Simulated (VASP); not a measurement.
HfW2: single point with LDA+U

HfW2:

```xyz
6
Lattice="-0.0111 3.8906 3.8757 3.8729 -0.0100 3.8747 3.8725 3.8892 -0.0096" Properties=species:S:1:pos:R:3 pbc="T T T"
W     5.0119    4.8900    4.7399
W     4.9878    2.9114    2.8066
W     2.7836    2.9273    4.7959
W     2.8174    4.8124    2.9286
Hf    0.1249    3.7270    3.7996
Hf    1.8625    1.8373    1.8297
```

The cell was built by a generator and needn't be a form met in nature.

```yaml
Program: VASP 6.6.1
Task: single point
Functional: LDA
Potentials_or_basis: VASP PAW LDA potentials, release 64 (W_sv, Hf_pv)
Cutoff: 520 eV
k_mesh: 3 × 3 × 3
Occupations: methfessel-paxton, width 0.15 eV
Spin: no spin polarisation
Hubbard_terms: W d U = 1.0 eV
Dipole_correction: no
Further_INCAR_settings: ALGO = Normal; EDIFF = 1e-06; NBANDS = 47
```

```yaml
Pressure: -14.5 GPa
Largest_force: 3.043 eV/Å
Band_gap_on_the_k_mesh: none (metal or under the smearing width)
```

Forces in eV/Å, atoms in the order of the input:
```
W   -2.067 -1.866 -0.297
W   -2.061  0.386  1.583
W    2.912  0.212 -0.858
W    1.656 -0.127 -0.695
Hf  -1.165  0.797  0.001
Hf   0.724  0.598  0.265
```

Stress tensor (GPa, compression positive):
```
-16.09   0.80  -0.61
  0.80 -13.55  -0.34
 -0.61  -0.34 -13.89
```

Levels at points of the mesh, in eV from the Fermi level:
```tsv
k point	band 35	band 36	band 37	band 38	band 39	band 40	band 41	band 42
(0.00, 0.00, 0.00)	-0.19	-0.09	0.05	0.84	1.15	1.16	1.47	1.54
```

Eigenvalues of the final occupation matrices:
```tsv
site	spin	trace	eigenvalues
site 1 d	1	1.69	0.29 0.30 0.32 0.39 0.39
site 1 d	2	1.69	0.29 0.30 0.32 0.39 0.39
site 2 d	1	1.69	0.29 0.30 0.32 0.38 0.39
site 2 d	2	1.69	0.29 0.30 0.32 0.38 0.39
site 3 d	1	1.71	0.29 0.30 0.33 0.38 0.40
site 3 d	2	1.71	0.29 0.30 0.33 0.38 0.40
site 4 d	1	1.68	0.29 0.30 0.32 0.38 0.38
site 4 d	2	1.68	0.29 0.30 0.32 0.38 0.38
```

Run time: 77 s on 1 thread of Intel(R) Xeon(R) Platinum 8488C (Sapphire Rapids) (shared host), peak memory 0.23 GiB.

Caveat: the k mesh is coarse (spacing up to 0.47 Å⁻¹), so the values aren't converged; U without spin polarisation on a metal has little footing; the U is typed as a test and isn't derived for this compound; forces of over 1 eV/Å show positions far from the minimum, so gaps and moduli don't describe the material at rest. The run has no spin-orbit coupling, so splittings on Hf, W are missing.
